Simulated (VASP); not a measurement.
## From an unnamed-code input to VASP: RbBiO3 (distorted cubic perovskite)

Unnamed-code input

```yaml
crystal:
  lattice:
    - [4.1571, 0.0207, -0.0264]
    - [0.0207, 4.2378, 0.045]
    - [-0.0264, 0.045, 4.2757]
  atoms:
    - { symbol: Rb, position: [0.0188, 0.9836, 0.9841] }
    - { symbol: Bi, position: [0.5144, 0.5327, 0.5105] }
    - { symbol: O, position: [0.4943, 0.5179, 0.989] }
    - { symbol: O, position: [0.5081, 0.987, 0.5511] }
    - { symbol: O, position: [0.0125, 0.4946, 0.4787] }
kpoints:
  mp_grid: { grid: [6, 6, 6] }
hamiltonian:
  xc: lda
scf:
  occupations: { method: fermi_dirac, width: 0.02 }
  n_extra_bands: 5
output:
  forces: true
  stress: true
  eigenvalues: true
```

Q: Translate this input to VASP.

A: 

INCAR

```
LCHARG = .TRUE.
ISMEAR = -1
ENCUT = 520
ISIF = 2
NELM = 120
IBRION = -1
GGA = CA
LASPH = .TRUE.
NBANDS = 29
SIGMA = 0.02
LWAVE = .FALSE.
LREAL = .FALSE.
LELF = .TRUE.
EDIFF = 1E-7
PREC = Accurate
NSW = 0
```

KPOINTS

```
KPOINTS created by Atomic Simulation Environment
0
Gamma
6 6 6
0 0 0
```

POSCAR

```
Rb Bi O
 1.0000000000000000
     4.1570999999999998    0.0207000000000000   -0.0264000000000000
     0.0207000000000000    4.2378000000000000    0.0450000000000000
    -0.0264000000000000    0.0450000000000000    4.2756999999999996
 Rb  Bi  O
   1   1   3
Cartesian
  0.0725337600000000  4.2129737399999998  4.2514820499999999
  2.1359619299999997  2.2910966399999997  2.1931361899999997
  2.0394654600000002  2.2494936300000004  4.2389232799999998
  2.1181043700000002  4.2180257700000006  2.3873394299999999
  0.0495642900000000  2.1178161300000000  2.0687045899999998
```

VASP ran with the recommended LDA PAW datasets (42 valence electrons in the cell). Other inputs would serve too.

```tsv
	unnamed code	VASP
gap between bands v and c on the k mesh	-0.57 eV (bands overlap: a metal)	-0.57 eV (bands overlap: a metal)
least direct gap on the k mesh	0.10 eV	0.10 eV
pressure	2.0 GPa	2.5 GPa
largest force	3.23 eV/Å	3.35 eV/Å
```

Each program uses its own PAW datasets. VASP's cell holds 42 valence electrons and the unnamed code's 42. LDA means the Perdew–Zunger form with relativistic exchange in VASP and the Perdew–Wang form in the unnamed code. The unnamed code's stress includes a Pulay correction; VASP's doesn't.

Run time: the LDA single point behind this (5 atoms in its input) needed 2.6 min of wall time on one MPI rank of Intel Xeon Platinum 8488C. The command was `mpirun -np 1 vasp_std`. The host was shared with other jobs, which can slow a run.
